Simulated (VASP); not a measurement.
Method: PW91 GGA, VASP's PBE PAW potentials (set 64) (plane waves; VASP).

VASP ran on this input.

### INCAR
```
! general
SYSTEM  = Eu
PREC    = Accurate
ENCUT   = 520
LREAL   = .FALSE.   ! projection in real space or not
LASPH   = .TRUE.   ! aspherical one-centre terms

! electronic loop
EDIFF   = 1E-7   ! SCF stop (eV)
NELM    = 100   ! most electronic steps
ALGO    = Normal   ! blocked Davidson
LMAXMIX = 6

! smearing
ISMEAR  = 1
SIGMA   = 0.1   ! width (eV)

! functional
GGA     = 91   ! PW91

! ions
ISIF    = 2

! output
LWAVE   = .FALSE.
LCHARG  = .FALSE.
```

KPOINTS:
```
Automatic
0
G
 12 12 12
0 0 0
```

File POSCAR:
```
Eu
1
   -2.2081344954     2.2081344954     2.2081344954
    2.2081344954    -2.2081344954     2.2081344954
    2.2081344954     2.2081344954    -2.2081344954
Eu
1
Direct
  0.0000000000   0.0000000000   0.0000000000
```

POTCAR, in this order: Eu_2 (PBE.64 set). Program: vasp_std.

The resulting files:

File OSZICAR:
```
       N       E                     dE             d eps       ncg     rms          rms(c)
DAV:   1     0.992319626413E+01    0.99232E+01   -0.38353E+03  1184   0.820E+02
DAV:   2    -0.171504982147E+01   -0.11638E+02   -0.11520E+02  1672   0.112E+02
DAV:   3    -0.186619633841E+01   -0.15115E+00   -0.14887E+00  1512   0.924E+00
DAV:   4    -0.186835020089E+01   -0.21539E-02   -0.21547E-02  1928   0.151E+00
DAV:   5    -0.186835395637E+01   -0.37555E-05   -0.37553E-05  1528   0.455E-02    0.680E+00
DAV:   6    -0.188254051103E+01   -0.14187E-01   -0.17177E-03  1792   0.452E-01    0.407E+00
DAV:   7    -0.189141890630E+01   -0.88784E-02   -0.42413E-03  1792   0.650E-01    0.635E-02
DAV:   8    -0.189146450304E+01   -0.45597E-04   -0.18757E-04  1952   0.119E-01    0.177E-02
DAV:   9    -0.189147348790E+01   -0.89849E-05   -0.10444E-05  1800   0.277E-02    0.712E-03
DAV:  10    -0.189147341605E+01    0.71850E-07   -0.30571E-06  1768   0.140E-02    0.128E-03
DAV:  11    -0.189147355225E+01   -0.13620E-06   -0.73214E-08  1120   0.253E-03    0.430E-04
DAV:  12    -0.189147365876E+01   -0.10652E-06   -0.80444E-09   792   0.107E-03    0.176E-04
DAV:  13    -0.189147364894E+01    0.98274E-08   -0.12930E-09   696   0.452E-04
   1 F= -.18914736E+01 E0= -.18912903E+01  d E =-.549954E-03
```

OUTCAR:
```
------------------------ aborting loop because EDIFF is reached ----------------------------------------
  FORCE on cell =-STRESS in cart. coord.  units (eV):
  Direction    XX          YY          ZZ          XY          YZ          ZX
  --------------------------------------------------------------------------------------
  Total        0.0229806      0.0229806      0.0229806      0.0000000      0.0000000     -0.0000000
  in kB        0.8549377      0.8549377      0.8549377      0.0000000      0.0000000     -0.0000000
  external PRESSURE =       0.8549377 kB  Pullay stress =       0.0000000 kB
  volume of cell :       43.07
      direct lattice vectors                 reciprocal lattice vectors
    -2.208134495  2.208134495  2.208134495     0.000000000  0.226435483  0.226435483
     2.208134495 -2.208134495  2.208134495     0.226435483  0.000000000  0.226435483
     2.208134495  2.208134495 -2.208134495     0.226435483  0.226435483  0.000000000
 POSITION                                       TOTAL-FORCE (eV/Angst)
 -----------------------------------------------------------------------------------
      0.00000      0.00000      0.00000        -0.000000      0.000000      0.000000
 -----------------------------------------------------------------------------------
    total drift:                                0.000000     -0.000000     -0.000000
  FREE ENERGIE OF THE ION-ELECTRON SYSTEM (eV)
  ---------------------------------------------------
  free  energy   TOTEN  =        -1.8914736489 eV

  energy  without entropy=       -1.8909236950  energy(sigma->0) =       -1.89129033
```
(Selected blocks of OUTCAR.)

**OUTCAR**
```
 val. band max:        1.7559159047   @ k =  -0.4167  -0.4167   0.2500

 cond. band min:       1.8392645154   @ k =   0.3333   0.1667   0.1667


 Fermi energy:         1.8310771928

 k-point     1 :       0.0000    0.0000    0.0000
  band No.  band energies     occupation
      1     -16.7188      2.00000
      2     -16.7188      2.00000
      3     -16.7188      2.00000
      4      -2.0271      2.00000
      5       4.3270      0.00000
      6       4.3270      0.00000
      7       4.3270      0.00000
      8       6.0608      0.00000

 k-point     2 :       0.0833    0.0000    0.0000
  band No.  band energies     occupation
      1     -16.7537      2.00000
      2     -16.7296      2.00000
      3     -16.7190      2.00000
      4      -1.8647      2.00000
      5       4.1919      0.00000
      6       4.2493      0.00000
      7       4.4900      0.00000
      8       5.8499      0.00000

 k-point     3 :       0.1667    0.0000    0.0000
  band No.  band energies     occupation
      1     -16.8472      2.00000
      2     -16.7588      2.00000
      3     -16.7195      2.00000
      4      -1.4041      2.00000
      5       3.8641      0.00000
      6       3.9096      0.00000
      7       4.9711      0.00000
      8       5.6518      0.00000

 k-point     4 :       0.2500    0.0000    0.0000
  band No.  band energies     occupation
      1     -16.9709      2.00000
      2     -16.7984      2.00000
      3     -16.7202      2.00000
      4      -0.7308      2.00000
      5       3.3904     -0.00000
      6       3.4858     -0.00000
      7       5.7449      0.00000
      8       5.7616      0.00000

 k-point     5 :       0.3333    0.0000    0.0000
  band No.  band energies     occupation
      1     -17.0905      2.00000
      2     -16.8374      2.00000
      3     -16.7209      2.00000
      4      -0.0139      2.00000
      5       3.0221     -0.00000
      6       3.1620     -0.00000
      7       5.9654      0.00000
...
```

The 4f electrons are frozen in the core of the lanthanide potential, so the 4f levels and their magnetism are missing. The run gives a metal: the "val. band max" and "cond. band min" lines don't mark a real gap.

The crystal is elemental Eu in the bcc structure. It was relaxed first, which changed the volume by -10 %.
